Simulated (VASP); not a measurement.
# CaGaSnH (P1) in VASP: single point with r2SCAN

Aim: the single point of CaGaSnH with r2SCAN.

Program: VASP 6.6.1. These are calculated values, not measurements. Logs are shortened: lines on timing, memory, paths and dates and some standing lists are left out, and cuts for length are marked.

## 1. The cell of the first run

The typed cell holds 8 atoms: a = 6.562 Å, b = 4.334 Å, c = 6.650 Å, α = 71.32°, β = 96.53°, γ = 69.85°.

## 2. Single point, r2SCAN

File POSCAR:

```
CaGaSnH
1.0
    2.1505345300      3.7978405000     -4.8999959900
   -2.1524271500      3.7612023500     -0.0288432000
    2.2824799600      3.7985568400      4.9587778600
H Sn Ga Ca
2 2 2 2
Direct
    0.3488290000      0.6762810000      0.3138710000
    0.8531670000      0.6751540000      0.8177630000
    0.4472510000      0.3283400000      0.8967690000
    0.9483920000      0.3369460000      0.3931120000
    0.0254860000      0.6591920000      0.6392980000
    0.5300700000      0.6623420000      0.1533090000
    0.0015630000      0.9963270000      0.0007860000
    0.5021330000      0.9999420000      0.5106350000
```

File INCAR.step1:

```
PREC = Accurate ; ENCUT = 520
ISMEAR = -1 ; SIGMA = 0.1
LREAL = False ; LASPH = True
NELM = 100 ; NBANDS = 48
GGA = PE ; ALGO = Normal
EDIFF = 1E-4 ; LWAVE = True
LCHARG = False
```

File INCAR.step2:

```
PREC = Accurate ; ENCUT = 520
EDIFF = 1E-7 ; ISMEAR = -1
SIGMA = 0.1 ; LREAL = False
LASPH = True ; NELM = 100
ALGO = Normal ; ISIF = 2
LWAVE = False ; LCHARG = False
METAGGA = R2SCAN ; LMIXTAU = True
NBANDS = 48 ; ISTART = 1
```

File KPOINTS:

```
Automatic mesh
0
Gamma
  3 5 3
  0.5 0 0.5
```

Potentials or basis: VASP PAW PBE potentials, release 64 (H, Sn_d, Ga_d, Ca_sv).

Run with:

```
$ cat potpaw_PBE.64/H/POTCAR potpaw_PBE.64/Sn_d/POTCAR potpaw_PBE.64/Ga_d/POTCAR potpaw_PBE.64/Ca_sv/POTCAR > POTCAR
$ cp INCAR.step1 INCAR
$ mpirun -np 1 vasp_std > vasp.out
$ cp INCAR.step2 INCAR
$ mpirun -np 1 vasp_std > vasp.out
```

OUTCAR:

```text
PREC = Accurate
   ENCUT = 520
   EDIFF = 1E-7
   ISMEAR = -1
   LREAL = False
   LASPH = True
   NELM = 100
   ISIF = 2
   METAGGA = R2SCAN
   ISTART = 1

 ion  position               nearest neighbor table
   1  0.349  0.676  0.314-   6 1.68
   2  0.853  0.675  0.818-   5 1.73
   3  0.447  0.328  0.897-   6 2.66   6 2.69   5 2.69   8 3.31   7 3.31   8 3.37
   4  0.948  0.337  0.393-   5 2.58   6 2.64   5 2.70   8 3.30   7 3.35   7 3.38
   5  0.025  0.659  0.639-   2 1.73   4 2.58   3 2.69   4 2.70
   6  0.530  0.662  0.153-   1 1.68   4 2.64   3 2.66   3 2.69
   7  0.002  0.996  0.001-   3 3.31   4 3.35   4 3.38
   8  0.502  1.000  0.511-   4 3.30   3 3.31   3 3.37

  LATTYP: Found a triclinic cell.
 ALAT       =     6.5618863088
 B/A-ratio  =     1.1614518314
 C/A-ratio  =     0.6604256342
 COS(alpha) =     0.0075007114
 COS(beta)  =     0.3445147028
 COS(gamma) =     0.5658508673

  Lattice vectors:

 A1 = (  -2.1505345300,  -3.7978405000,   4.8999959900)
 A2 = (  -6.5854416400,  -3.8351949900,  -0.0876250700)
 A3 = (   2.1524271500,  -3.7612023500,   0.0288432000)

Analysis of symmetry for initial positions (statically):
=====================================================================
 Subroutine PRICEL returns:
 Original cell was already a primitive cell.

 Routine SETGRP: Setting up the symmetry group for a
 triclinic supercell.

 Subroutine GETGRP returns: Found  1 space group operations
 (whereof  1 operations were pure point group operations)
 out of a pool of  2 trial point group operations.

The static configuration has the point symmetry C_1 .

Analysis of symmetry for dynamics (positions and initial velocities):
=====================================================================
 Subroutine PRICEL returns:
 Original cell was already a primitive cell.

 Routine SETGRP: Setting up the symmetry group for a
 triclinic supercell.

 Subroutine GETGRP returns: Found  1 space group operations
 (whereof  1 operations were pure point group operations)
 out of a pool of  2 trial point group operations.

The dynamic configuration has the point symmetry C_1 .

 Subroutine INISYM returns: Found  1 space group operations
 (whereof  1 operations are pure point group operations),
 and found     1 'primitive' translations

----------------------------------------------------------------------------------------

                                     Primitive cell

  volume of cell :     162.7598

  direct lattice vectors                    reciprocal lattice vectors
     2.150534530  3.797840500 -4.899995990     0.115265127  0.065173180 -0.102979885
    -2.152427150  3.761202350 -0.028843200    -0.230066390  0.134235635  0.003069352
     2.282479960  3.798556840  4.958777860     0.112560559  0.065181405  0.099921296

  length of vectors
     6.561886309  4.333637927  6.650430565     0.167745192  0.266381626  0.164020609

  position of ions in fractional coordinates (direct lattice)
     0.348829000  0.676281000  0.313871000
     0.853167000  0.675154000  0.817763000
     0.447251000  0.328340000  0.896769000
     0.948392000  0.336946000  0.393112000
     0.025486000  0.659192000  0.639298000
     0.530070000  0.662342000  0.153309000
     0.001563000  0.996327000  0.000786000
     0.502133000  0.999942000  0.510635000

  ion indices of the primitive-cell ions
   primitive index   ion index
                 1           1
                 2           2
                 3           3
                 4           4
                 5           5
                 6           6
                 7           7
                 8           8

----------------------------------------------------------------------------------------

 KPOINTS: Automatic mesh

Automatic generation of k-mesh.
 Grid dimensions read from file:
 generate k-points for:    3    5    3

 Generating k-lattice:

  Cartesian coordinates                     Fractional coordinates (reciprocal lattice)
     0.038421709  0.021724393 -0.034326628     0.333333333  0.000000000  0.000000000
    -0.046013278  0.026847127  0.000613870     0.000000000  0.200000000  0.000000000
     0.037520186  0.021727135  0.033307099     0.000000000  0.000000000  0.333333333

  Length of vectors
     0.055915064  0.053276325  0.054673536

  Shift w.r.t. Gamma in fractional coordinates (k-lattice)
     0.500000000  0.000000000  0.500000000

 Subroutine IBZKPT returns following result:
 ===========================================

 Found     23 irreducible k-points:

 Following reciprocal coordinates:
            Coordinates               Weight
  0.166667  0.000000  0.166667      2.000000
  0.500000  0.000000  0.166667      2.000000
 -0.166667 -0.000000  0.166667      2.000000
  0.166667  0.200000  0.166667      2.000000
  0.500000  0.200000  0.166667      2.000000
 -0.166667  0.200000  0.166667      2.000000
[... 15 lines left out ...]
  0.500000  0.400000  0.500000      2.000000
 -0.166667  0.400000  0.500000      2.000000
   k-points           NKPTS =     23   k-points in BZ     NKDIM =     23   number of bands    NBANDS=     48
   number of dos      NEDOS =    301   number of ions     NIONS =      8
   total plane-waves  NPLWV =  80000
   dimension x,y,z NGX =    50 NGY =   32 NGZ =   50
   dimension x,y,z NGXF=   100 NGYF=   64 NGZF=  100
   ions per type =               2   2   2   2
   NGX,Y,Z   is equivalent  to a cutoff of  12.67, 12.28, 12.50 a.u.
   NGXF,Y,Z  is equivalent  to a cutoff of  25.34, 24.55, 25.00 a.u.
 SYSTEM =  unknown system
   PREC   = accura    normal or accurate (medium, high low for compatibility)
   ISTART =      1    job   : 0-new  1-cont  2-samecut
   ICHARG =      0    charge: 1-file 2-atom 10-const
   ISPIN  =      1    spin polarized calculation?
   LNONCOLLINEAR =      F non collinear calculations
   LSORBIT =      F    spin-orbit coupling
   LASPH  =      T    aspherical Exc in radial PAW
   ENCUT  =  520.0 eV  38.22 Ry    6.18 a.u.  12.20  8.06 12.37*2*pi/ulx,y,z
   NELM   =    100;   NELMIN=  2; NELMDL=  0     # of ELM steps
   EDIFF  = 0.1E-06   stopping-criterion for ELM
   LREAL  =      F    real-space projection
   EDIFFG = 0.1E-05   stopping-criterion for IOM
   NSW    =      0    number of steps for IOM
   IBRION =     -1    ionic relax: 0-MD 1-quasi-New 2-CG
   NFREE  =      0    steps in history (QN), initial steepest desc. (CG)
   ISIF   =      2    stress and relaxation
   ISYM   =      2    0-nonsym 1-usesym 2-fastsym
   POTIM  = 0.5000    time-step for ionic-motion
   TEBEG  =    0.0;   TEEND  =   0.0 temperature during run
   PSTRESS=    0.0 pullay stress
   NELECT =      76.0000    total number of electrons
   NUPDOWN=      -1.0000    fix difference up-down
   EMIN   =  10.00;   EMAX   =-10.00  energy-range for DOS
   EFERMI =   0.00;   METHOD = LEGACY
   ISMEAR =    -1;   SIGMA  =   0.10  broadening in eV -4-tet -1-fermi 0-gaus
   EFERMI_NEDOS =   21; number of points for ismear=-14 and -15
   IALGO  =     38    algorithm
   IMIX   =      4    mixing-type and parameters
     AMIX     =   0.40;   BMIX     =  1.00
     AMIX_MAG =   1.60;   BMIX_MAG =  1.00
  volume/ion in A,a.u.               =      20.34       137.29
  Fermi-wavevector in a.u.,A,eV,Ry     =   1.270078  2.400099 21.947524  1.613097
  Thomas-Fermi vector in A             =   2.403085
   LORBIT       =      0    0 simple, 1 ext, 2 COOP (PROOUT), +10 PAW based schemes
   METAGGA = R2SCAN    functional components
   LHFCALC =     F    Hartree Fock is set to
   AEXX    =    0.0000 exact exchange contribution
   IVDW    =     0    specifies the selected vdW correction
   LEPSILON=     F    determine dielectric tensor
   LRPA    =     F    only Hartree local field effects (RPA)
 non-spin polarized calculation
  energy-cutoff  :      520.00
  volume of cell :      162.76
 maximum number of plane-waves:      4406
 NGX is ok and might be reduce to    50
   NGX = 25   NGY = 17   NGZ = 25

 number of electron      76.0000006 magnetization

 Free energy of the ion-electron system (eV)
  ---------------------------------------------------
  ext. energy  EPLUGINS =         0.00000000
  ---------------------------------------------------
  free energy    TOTEN  =       -96.96683908 eV

  energy without entropy =      -96.95887026  energy(sigma->0) =      -96.96285467

 E-fermi :   5.5366     XC(G=0): -10.3614

 val. band max:        5.4456248441   @ k =   0.5000   0.0000   0.5000
 cond. band min:       5.7171253321   @ k =  -0.1667   0.4000   0.1667
 fundamental gap:      0.2715004880
 Fermi energy:         5.5366259431

 k-point     1 :       0.1667    0.0000    0.1667
  band No.  band energies     occupation
      1     -38.4436      2.00000
      2     -38.4211      2.00000
      3     -18.6188      2.00000
      4     -18.5950      2.00000
      5     -18.5627      2.00000
      6     -18.5443      2.00000
[... 40 lines left out ...]
     47       8.7149      0.00000
     48       9.0349      0.00000

 k-point     2 :       0.5000    0.0000    0.1667
  band No.  band energies     occupation
      1     -38.4436      2.00000
      2     -38.4211      2.00000
      3     -18.6198      2.00000
      4     -18.5955      2.00000
      5     -18.5636      2.00000
      6     -18.5439      2.00000
[... 40 lines left out ...]
     47       8.5883      0.00000
     48       8.8190      0.00000

 k-point     3 :      -0.1667   -0.0000    0.1667
  band No.  band energies     occupation
      1     -38.4436      2.00000
      2     -38.4211      2.00000
      3     -18.6185      2.00000
      4     -18.5955      2.00000
      5     -18.5709      2.00000
      6     -18.5449      2.00000
[... 40 lines left out ...]
     47       8.6098      0.00000
     48       8.7200      0.00000

 k-point     4 :       0.1667    0.2000    0.1667
  band No.  band energies     occupation
      1     -38.4432      2.00000
      2     -38.4207      2.00000
      3     -18.6175      2.00000
      4     -18.5941      2.00000
      5     -18.5672      2.00000
      6     -18.5542      2.00000
[... 907 lines left out ...]
     47       8.8823      0.00000
     48       9.2208      0.00000

 k-point    22 :       0.5000    0.4000    0.5000
  band No.  band energies     occupation
      1     -38.4425      2.00000
      2     -38.4200      2.00000
      3     -18.6172      2.00000
      4     -18.5931      2.00000
      5     -18.5757      2.00000
      6     -18.5651      2.00000
[... 40 lines left out ...]
     47       9.0421      0.00000
     48       9.2281      0.00000

 k-point    23 :      -0.1667    0.4000    0.5000
  band No.  band energies     occupation
      1     -38.4425      2.00000
      2     -38.4200      2.00000
      3     -18.6171      2.00000
      4     -18.5932      2.00000
      5     -18.5727      2.00000
      6     -18.5590      2.00000
[... 40 lines left out ...]
     47       9.1688      0.00000
     48       9.3073      0.00000

------------------------ aborting loop because EDIFF is reached ----------------------------------------

  FORCE on cell =-STRESS in cart. coord.  units (eV):
  Direction    XX          YY          ZZ          XY          YZ          ZX
  --------------------------------------------------------------------------------------
  -------------------------------------------------------------------------------------
  Total       -0.8147664      0.0523753     -0.1869179     -0.4891806      0.2136629     -0.6329209
  in kB       -8.0204094      0.5155730     -1.8399850     -4.8154031      2.1032578     -6.2303560
  external PRESSURE =      -3.1149405 kB  Pullay stress =       0.0000000 kB

 VOLUME and BASIS-vectors are now :
 -----------------------------------------------------------------------------
  energy-cutoff  :      520.00
  volume of cell :      162.76
      direct lattice vectors                 reciprocal lattice vectors
     2.150534530  3.797840500 -4.899995990     0.115265127  0.065173180 -0.102979885
    -2.152427150  3.761202350 -0.028843200    -0.230066390  0.134235635  0.003069352
     2.282479960  3.798556840  4.958777860     0.112560559  0.065181405  0.099921296

 POSITION                                       TOTAL-FORCE (eV/Angst)
 -----------------------------------------------------------------------------------
      0.01093      5.06068     -0.17235         0.072793      0.022994      0.034911
      2.24807      8.88590     -0.14488        -0.004062     -0.080290     -0.200984
      2.30196      6.33997      2.24588        -0.079841      0.070011      0.218835
      2.21157      6.36242     -2.70748         0.168240     -0.528983      0.111090
      0.09513      5.00456      3.02624         0.070198      0.708733      0.113697
      0.06422      5.08668     -1.85622        -0.204370     -0.188876     -0.207948
     -2.13937      3.75631     -0.03250        -0.006552      0.030258     -0.052351
      0.09307      7.60768      0.04283        -0.016405     -0.033847     -0.017249
 -----------------------------------------------------------------------------------
    total drift:                               -0.008420      0.005438     -0.015259

  FREE ENERGIE OF THE ION-ELECTRON SYSTEM (eV)
  ---------------------------------------------------
  free  energy   TOTEN  =       -96.9668390776 eV

  energy  without entropy=      -96.9588702586  energy(sigma->0) =      -96.96285467
```

Run time: 9.5 min. Hardware: 1 thread of Intel Xeon Platinum 8259CL at 2.50GHz (Skylake/Cascade Lake), shared host; peak memory 0.4 GiB.

What came out:

- Free energy: -96.9668 eV
- Pressure: -0.3 GPa
- Largest force: 0.721 eV/Å
- Band gap on the k mesh: 0.27 eV

Forces in eV/Å, atoms in the order of the input:
```
H    0.073  0.023  0.035
H   -0.004 -0.080 -0.201
Sn  -0.080  0.070  0.219
Sn   0.168 -0.529  0.111
Ga   0.070  0.709  0.114
Ga  -0.204 -0.189 -0.208
Ca  -0.007  0.030 -0.052
Ca  -0.016 -0.034 -0.017
```

Levels at points of the mesh, in eV from the valence-band top:
```tsv
k point	band 34	band 35	band 36	band 37	band 38	band 39	band 40	band 41	band 42	band 43
(0.50, 0.00, 0.50)	-2.01	-1.60	-0.60	-0.27	0.00	0.57	1.01	1.06	1.12	1.27
```

Caveat: the PAW data sets were made with another functional, which shifts forces and pressure a little; spin-orbit coupling is left out, which moves the levels of the heavy elements. A k mesh can miss the band edges.
